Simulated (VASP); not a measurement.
Method: PBEsol GGA, VASP's PBE PAW potentials (set 64) (plane waves; VASP).

Gaps are without spin-orbit coupling.

Problem. Order these relaxed crystals by band gap, smallest first: PbSe, Fm-3m (225); ZnSe, F-43m (216); SnS, Pnma (62); AlGa3N4, P-43m (215).

Solution. PbSe, Fm-3m (225) (0.17 eV), SnS, Pnma (62) (0.65 eV), ZnSe, F-43m (216) (1.24 eV), AlGa3N4, P-43m (215) (2.31 eV)
